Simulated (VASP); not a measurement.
# LaSb (F-43m) in VASP: notebook

The runs below take LaSb through single point, with r2SCAN.

Program: VASP 6.6.1. These are calculated values, not measurements. Logs are shortened: lines on timing, memory, paths and dates and some standing lists are left out, and cuts for length are marked.

**1. The cell of the first run**

It takes space group F-43m (No. 216, cubic). The conventional cell has a = 7.274 Å, b = 7.274 Å, c = 7.274 Å, α = 90.00°, β = 90.00°, γ = 90.00°. La (site symmetry -43m) has 4 Sb at 3.15 Å within 4.1 Å. Within 4.1 Å of Sb (site symmetry -43m) lie 4 La at 3.15 Å.

**2. Single point, r2SCAN**

POSCAR

```
LaSb
1.0
    0.0000000000      3.6369725457      3.6369725457
    3.6369725457      0.0000000000      3.6369725457
    3.6369725457      3.6369725457      0.0000000000
La Sb
1 1
Direct
    0.0000000000      0.0000000000      0.0000000000
    0.2500000000      0.2500000000      0.2500000000
```

INCAR.step1

```
SYSTEM = LaSb
PREC = Accurate
ENCUT = 550
ISMEAR = 0
SIGMA = 0.01
LREAL = .False.
LASPH = .True.
NELM = 200
NBANDS = 15
GGA = PE
ALGO = Normal
EDIFF = 1E-5
LWAVE = .True.
LCHARG = .False.
GGA_COMPAT = .False.
LMAXMIX = 6
```

INCAR.step2

```
SYSTEM = LaSb
PREC = Accurate
ENCUT = 550
EDIFF = 1E-6
ISMEAR = 0
SIGMA = 0.01
LREAL = .False.
LASPH = .True.
NELM = 200
ALGO = Normal
ISIF = 2
LWAVE = .False.
LCHARG = .False.
METAGGA = R2SCAN
LMIXTAU = .True.
NBANDS = 15
ISTART = 1
GGA_COMPAT = .False.
LMAXMIX = 6
```

KPOINTS

```
regular mesh
0
Gamma
  6 6 6
  0 0 0
```

Potentials or basis: VASP PAW PBE potentials, release 64 (La, Sb).

On the command line:

```sh
> cat potpaw_PBE.64/La/POTCAR potpaw_PBE.64/Sb/POTCAR > POTCAR
> cp INCAR.step1 INCAR
> mpirun -np 1 vasp_std > vasp.out
> cp INCAR.step2 INCAR
> mpirun -np 1 vasp_std > vasp.out
```

OUTCAR:

```text
SYSTEM = LaSb
   PREC = Accurate
   ENCUT = 550
   EDIFF = 1E-6
   ISMEAR = 0
   LREAL = .False.
   LASPH = .True.
   NELM = 200
   ISIF = 2
   METAGGA = R2SCAN
   ISTART = 1

 ion  position               nearest neighbor table
   1  0.000  0.000  0.000-   2 3.15   2 3.15   2 3.15   2 3.15
   2  0.250  0.250  0.250-   1 3.15   1 3.15   1 3.15   1 3.15

  LATTYP: Found a face centered cubic cell.
 ALAT       =     7.2739450914

  Lattice vectors:

 A1 = (   0.0000000000,   3.6369725457,   3.6369725457)
 A2 = (   3.6369725457,   0.0000000000,   3.6369725457)
 A3 = (   3.6369725457,   3.6369725457,   0.0000000000)

Analysis of symmetry for initial positions (statically):
=====================================================================
 Subroutine PRICEL returns:
 Original cell was already a primitive cell.

 Routine SETGRP: Setting up the symmetry group for a
 face centered cubic supercell.

 Subroutine GETGRP returns: Found 24 space group operations
 (whereof 24 operations were pure point group operations)
 out of a pool of 48 trial point group operations.

The static configuration has the point symmetry T_d .

Analysis of symmetry for dynamics (positions and initial velocities):
=====================================================================
 Subroutine PRICEL returns:
 Original cell was already a primitive cell.

 Routine SETGRP: Setting up the symmetry group for a
 face centered cubic supercell.

 Subroutine GETGRP returns: Found 24 space group operations
 (whereof 24 operations were pure point group operations)
 out of a pool of 48 trial point group operations.

The dynamic configuration has the point symmetry T_d .

 Subroutine INISYM returns: Found 24 space group operations
 (whereof 24 operations are pure point group operations),
 and found     1 'primitive' translations

----------------------------------------------------------------------------------------

                                     Primitive cell

  volume of cell :      96.2166

  direct lattice vectors                    reciprocal lattice vectors
     0.000000000  3.636972546  3.636972546    -0.137476979  0.137476979  0.137476979
     3.636972546  0.000000000  3.636972546     0.137476979 -0.137476979  0.137476979
     3.636972546  3.636972546  0.000000000     0.137476979  0.137476979 -0.137476979

  length of vectors
     5.143455900  5.143455900  5.143455900     0.238117113  0.238117113  0.238117113

  position of ions in fractional coordinates (direct lattice)
     0.000000000  0.000000000  0.000000000
     0.250000000  0.250000000  0.250000000

  ion indices of the primitive-cell ions
   primitive index   ion index
                 1           1
                 2           2

----------------------------------------------------------------------------------------

 KPOINTS: regular mesh

Automatic generation of k-mesh.
 Grid dimensions read from file:
 generate k-points for:    6    6    6

 Generating k-lattice:

  Cartesian coordinates                     Fractional coordinates (reciprocal lattice)
    -0.022912830  0.022912830  0.022912830     0.166666667  0.000000000  0.000000000
     0.022912830 -0.022912830  0.022912830     0.000000000  0.166666667  0.000000000
     0.022912830  0.022912830 -0.022912830     0.000000000  0.000000000  0.166666667

  Length of vectors
     0.039686186  0.039686186  0.039686186

  Shift w.r.t. Gamma in fractional coordinates (k-lattice)
     0.000000000  0.000000000  0.000000000

 Subroutine IBZKPT returns following result:
 ===========================================

 Found     16 irreducible k-points:

 Following reciprocal coordinates:
            Coordinates               Weight
  0.000000  0.000000  0.000000      1.000000
  0.166667  0.000000  0.000000      8.000000
  0.333333  0.000000  0.000000      8.000000
  0.500000  0.000000  0.000000      4.000000
  0.166667  0.166667  0.000000      6.000000
  0.333333  0.166667  0.000000     24.000000
[... 8 lines left out ...]
 -0.333333  0.333333  0.166667     24.000000
 -0.333333  0.500000  0.166667     12.000000
   k-points           NKPTS =     16   k-points in BZ     NKDIM =     16   number of bands    NBANDS=     15
   number of dos      NEDOS =    301   number of ions     NIONS =      2
   total plane-waves  NPLWV =  64000
   dimension x,y,z NGX =    40 NGY =   40 NGZ =   40
   dimension x,y,z NGXF=    80 NGYF=   80 NGZF=   80
   ions per type =               1   1
   NGX,Y,Z   is equivalent  to a cutoff of  12.93, 12.93, 12.93 a.u.
   NGXF,Y,Z  is equivalent  to a cutoff of  25.86, 25.86, 25.86 a.u.
 SYSTEM =  LaSb
   PREC   = accura    normal or accurate (medium, high low for compatibility)
   ISTART =      1    job   : 0-new  1-cont  2-samecut
   ICHARG =      0    charge: 1-file 2-atom 10-const
   ISPIN  =      1    spin polarized calculation?
   LNONCOLLINEAR =      F non collinear calculations
   LSORBIT =      F    spin-orbit coupling
   LASPH  =      T    aspherical Exc in radial PAW
   ENCUT  =  550.0 eV  40.42 Ry    6.36 a.u.   9.84  9.84  9.84*2*pi/ulx,y,z
   NELM   =    200;   NELMIN=  2; NELMDL=  0     # of ELM steps
   EDIFF  = 0.1E-05   stopping-criterion for ELM
   LREAL  =      F    real-space projection
   EDIFFG = 0.1E-04   stopping-criterion for IOM
   NSW    =      0    number of steps for IOM
   IBRION =     -1    ionic relax: 0-MD 1-quasi-New 2-CG
   NFREE  =      0    steps in history (QN), initial steepest desc. (CG)
   ISIF   =      2    stress and relaxation
   ISYM   =      2    0-nonsym 1-usesym 2-fastsym
   POTIM  = 0.5000    time-step for ionic-motion
   TEBEG  =    0.0;   TEEND  =   0.0 temperature during run
   PSTRESS=    0.0 pullay stress
   NELECT =      16.0000    total number of electrons
   NUPDOWN=      -1.0000    fix difference up-down
   EMIN   =  10.00;   EMAX   =-10.00  energy-range for DOS
   EFERMI =   0.00;   METHOD = LEGACY
   ISMEAR =     0;   SIGMA  =   0.01  broadening in eV -4-tet -1-fermi 0-gaus
   EFERMI_NEDOS =   21; number of points for ismear=-14 and -15
   IALGO  =     38    algorithm
   IMIX   =      4    mixing-type and parameters
     AMIX     =   0.40;   BMIX     =  1.00
     AMIX_MAG =   1.60;   BMIX_MAG =  1.00
  volume/ion in A,a.u.               =      48.11       324.65
  Fermi-wavevector in a.u.,A,eV,Ry     =   0.900253  1.701232 11.026928  0.810456
  Thomas-Fermi vector in A             =   2.023188
   LORBIT       =      0    0 simple, 1 ext, 2 COOP (PROOUT), +10 PAW based schemes
   METAGGA = R2SCAN    functional components
   LHFCALC =     F    Hartree Fock is set to
   AEXX    =    0.0000 exact exchange contribution
   IVDW    =     0    specifies the selected vdW correction
   LEPSILON=     F    determine dielectric tensor
   LRPA    =     F    only Hartree local field effects (RPA)
 non-spin polarized calculation
 Gauss-broadening in eV      SIGMA  =   0.01
  energy-cutoff  :      550.00
  volume of cell :       96.22
 maximum number of plane-waves:      2838
   NGX = 19   NGY = 19   NGZ = 19

 number of electron      16.0000000 magnetization

 Free energy of the ion-electron system (eV)
  ---------------------------------------------------
  ext. energy  EPLUGINS =         0.00000000
  ---------------------------------------------------
  free energy    TOTEN  =       -57.38004071 eV

  energy without entropy =      -57.38004071  energy(sigma->0) =      -57.38004071

 E-fermi :   3.2155     XC(G=0):  -8.1307

 val. band max:        3.1660094321   @ k =  -0.3333   0.5000   0.1667
 cond. band min:       4.7189858339   @ k =  -0.3333   0.5000   0.1667
 fundamental gap:      1.5529764019
 Fermi energy:         3.2155196710

 k-point     1 :       0.0000    0.0000    0.0000
  band No.  band energies     occupation
      1     -30.4370      2.00000
      2     -13.6576      2.00000
      3     -13.6576      2.00000
      4     -13.6575      2.00000
      5      -4.8643      2.00000
      6       2.2297      2.00000
      7       2.2297      2.00000
      8       2.2297      2.00000
      9       5.2217      0.00000
     10       5.8445      0.00000
     11       5.8445      0.00000
     12       5.8445      0.00000
     13       5.9425      0.00000
     14       5.9425      0.00000
     15       5.9425      0.00000

 k-point     2 :       0.1667    0.0000    0.0000
  band No.  band energies     occupation
      1     -30.4358      2.00000
      2     -13.6906      2.00000
      3     -13.6618      2.00000
      4     -13.6618      2.00000
      5      -4.7487      2.00000
      6       2.0454      2.00000
      7       2.3209      2.00000
      8       2.3209      2.00000
      9       5.4742      0.00000
     10       5.7419      0.00000
     11       5.7419      0.00000
     12       5.8328      0.00000
     13       5.9088      0.00000
     14       5.9088      0.00000
     15       5.9438      0.00000

 k-point     3 :       0.3333    0.0000    0.0000
  band No.  band energies     occupation
      1     -30.4332      2.00000
      2     -13.7553      2.00000
      3     -13.6702      2.00000
      4     -13.6701      2.00000
      5      -4.5208      2.00000
      6       1.9186      2.00000
      7       2.4877      2.00000
      8       2.4877      2.00000
      9       5.6290      0.00000
     10       5.6965      0.00000
     11       5.6965      0.00000
     12       5.8059      0.00000
     13       5.9101      0.00000
     14       5.9101      0.00000
     15       5.9462      0.00000

 k-point     4 :       0.5000    0.0000    0.0000
  band No.  band energies     occupation
      1     -30.4319      2.00000
      2     -13.7869      2.00000
      3     -13.6743      2.00000
      4     -13.6743      2.00000
      5      -4.4095      2.00000
      6       1.9684      2.00000
      7       2.5590      2.00000
      8       2.5590      2.00000
      9       5.6138      0.00000
     10       5.7362      0.00000
     11       5.7401      0.00000
     12       5.7401      0.00000
     13       5.9142      0.00000
     14       5.9142      0.00000
     15       5.9474      0.00000
[... 163 lines left out ...]
 k-point    14 :       0.5000    0.3333    0.1667
  band No.  band energies     occupation
      1     -30.4315      2.00000
      2     -13.7665      2.00000
      3     -13.6999      2.00000
      4     -13.6830      2.00000
      5      -4.3660      2.00000
      6       1.8568      2.00000
      7       2.5306      2.00000
      8       2.8311      2.00000
      9       5.1353      0.00000
     10       5.6471      0.00000
     11       5.7967      0.00000
     12       5.8352      0.00000
     13       5.8860      0.00000
     14       5.9295      0.00000
     15       5.9923      0.00000

 k-point    15 :      -0.3333    0.3333    0.1667
  band No.  band energies     occupation
      1     -30.4306      2.00000
      2     -13.7774      2.00000
      3     -13.7099      2.00000
      4     -13.6889      2.00000
      5      -4.2907      2.00000
      6       2.1612      2.00000
      7       2.2746      2.00000
      8       2.9694      2.00000
      9       4.9276      0.00000
     10       5.6666      0.00000
     11       5.7780      0.00000
     12       5.8293      0.00000
     13       5.8860      0.00000
     14       5.9278      0.00000
     15       5.9892      0.00000

 k-point    16 :      -0.3333    0.5000    0.1667
  band No.  band energies     occupation
      1     -30.4302      2.00000
      2     -13.7830      2.00000
      3     -13.7084      2.00000
      4     -13.6979      2.00000
      5      -4.2521      2.00000
      6       1.8303      2.00000
      7       2.6439      2.00000
      8       3.1660      2.00000
      9       4.7190      0.00000
     10       5.6569      0.00000
     11       5.7790      0.00000
     12       5.8333      0.00000
     13       5.8732      0.00000
     14       5.9389      0.00000
     15       6.0032      0.00000

------------------------ aborting loop because EDIFF is reached ----------------------------------------

  FORCE on cell =-STRESS in cart. coord.  units (eV):
  Direction    XX          YY          ZZ          XY          YZ          ZX
  --------------------------------------------------------------------------------------
  -------------------------------------------------------------------------------------
  Total        0.0082104      0.0082104      0.0082104      0.0000000     -0.0000000      0.0000000
  in kB        0.1367172      0.1367172      0.1367172      0.0000000     -0.0000000      0.0000000
  external PRESSURE =       0.1367172 kB  Pullay stress =       0.0000000 kB

 VOLUME and BASIS-vectors are now :
 -----------------------------------------------------------------------------
  energy-cutoff  :      550.00
  volume of cell :       96.22
      direct lattice vectors                 reciprocal lattice vectors
     0.000000000  3.636972546  3.636972546    -0.137476979  0.137476979  0.137476979
     3.636972546  0.000000000  3.636972546     0.137476979 -0.137476979  0.137476979
     3.636972546  3.636972546  0.000000000     0.137476979  0.137476979 -0.137476979

 POSITION                                       TOTAL-FORCE (eV/Angst)
 -----------------------------------------------------------------------------------
      0.00000      0.00000      0.00000         0.000000     -0.000000      0.000000
      1.81849      1.81849      1.81849        -0.000000      0.000000      0.000000
 -----------------------------------------------------------------------------------
    total drift:                                0.000000      0.000000      0.000000

  FREE ENERGIE OF THE ION-ELECTRON SYSTEM (eV)
  ---------------------------------------------------
  free  energy   TOTEN  =       -57.3800407135 eV

  energy  without entropy=      -57.3800407135  energy(sigma->0) =      -57.38004071
```

Run time: 2.3 min. Hardware: 1 thread of Intel Xeon 8481C, shared host; peak memory 0.28 GiB.

Results:

| Property | Result |
| --- | --- |
| Free energy | -57.3800 eV |
| Pressure | 0.0 GPa |
| Band gap on the k mesh | 1.55 eV |

Levels at points of the mesh, in eV from the valence-band top:
```
           k point  band 6  band 7  band 8  band 9  band 10  band 11
(0.00, 0.00, 0.00)   -0.94   -0.94   -0.94    2.06     2.68     2.68
(0.50, 0.00, 0.00)   -1.20   -0.61   -0.61    2.45     2.57     2.57
(0.50, 0.50, 0.00)   -1.67   -0.01   -0.01    1.61     2.52     2.63
```

Caveat: the structure was generated, so it needn't be the stable form of LaSb; the PAW data sets were made with another functional, which shifts forces and pressure a little; spin-orbit coupling is left out, which moves the levels of the heavy elements.

**3. Single point, r2SCAN (strain +5.0%)**

POSCAR

```
LaSb
1.0
    0.0000000000      3.8188211730      3.8188211730
    3.8188211730      0.0000000000      3.8188211730
    3.8188211730      3.8188211730      0.0000000000
La Sb
1 1
Direct
    0.0000000000      0.0000000000      0.0000000000
    0.2500000000      0.2500000000      0.2500000000
```

INCAR.step1

```
PREC     = Accurate       # precision mode
ENCUT    = 550            # plane-wave cutoff, eV
ISMEAR   = 0              # smearing method
SIGMA    = 0.01           # smearing width, eV
LREAL    = F              # projectors in reciprocal space
LASPH    = T              # aspherical terms in the spheres
NELM     = 200            # most SCF steps
NBANDS   = 15             # bands
GGA      = PE             # functional
ALGO     = Normal         # electronic algorithm
EDIFF    = 1E-5           # SCF threshold, eV
LWAVE    = T              # write WAVECAR
LCHARG   = F              # write CHGCAR
GGA_COMPAT= F            
LMAXMIX  = 6              # l up to which the mixer works
```

INCAR.step2

```
PREC     = Accurate       # precision mode
ENCUT    = 550            # plane-wave cutoff, eV
EDIFF    = 1E-6           # SCF threshold, eV
ISMEAR   = 0              # smearing method
SIGMA    = 0.01           # smearing width, eV
LREAL    = F              # projectors in reciprocal space
LASPH    = T              # aspherical terms in the spheres
NELM     = 200            # most SCF steps
ALGO     = Normal         # electronic algorithm
ISIF     = 2              # what is computed and relaxed
LWAVE    = F              # write WAVECAR
LCHARG   = F              # write CHGCAR
METAGGA  = R2SCAN         # meta-GGA
LMIXTAU  = T            
NBANDS   = 15             # bands
ISTART   = 1            
GGA_COMPAT= F            
LMAXMIX  = 6              # l up to which the mixer works
```

KPOINTS

```
regular mesh
0
Gamma
  6 6 6
```

Potentials or basis: VASP PAW PBE potentials, release 64 (La, Sb).

On the command line:

```sh
> cat potpaw_PBE.64/La/POTCAR potpaw_PBE.64/Sb/POTCAR > POTCAR
> cp INCAR.step1 INCAR
> mpirun -np 1 vasp_std > vasp.out
> cp INCAR.step2 INCAR
> mpirun -np 1 vasp_std > vasp.out
```

Run time: 4.6 min. Hardware: 1 thread of Intel Xeon 8481C, shared host; peak memory 0.31 GiB.

It converged, with:

* Free energy: -57.1784 eV
* Pressure: -3.8 GPa
* Band gap on the k mesh: 1.65 eV

Levels at points of the mesh, in eV from the valence-band top:
| k point | band 4 | band 5 | band 6 | band 7 | band 8 | band 9 | band 10 | band 11 | band 12 | band 13 |
| --- | --- | --- | --- | --- | --- | --- | --- | --- | --- | --- |
| (0.00, 0.00, 0.00) | -17.18 | -7.72 | -0.69 | -0.69 | -0.69 | 1.87 | 2.27 | 2.27 | 2.27 | 2.33 |
| (0.50, 0.00, 0.00) | -17.18 | -7.41 | -1.02 | -0.42 | -0.42 | 2.16 | 2.21 | 2.22 | 2.22 | 2.32 |
| (0.50, 0.50, 0.00) | -17.20 | -7.30 | -1.34 | -0.01 | -0.01 | 1.69 | 2.19 | 2.24 | 2.27 | 2.27 |

Caveat: the cell differs from its parent crystal (strain +5.0%); the cell stands under tension; the structure was generated, so it needn't be the stable form of LaSb; the PAW data sets were made with another functional, which shifts forces and pressure a little; spin-orbit coupling is left out, which moves the levels of the heavy elements.
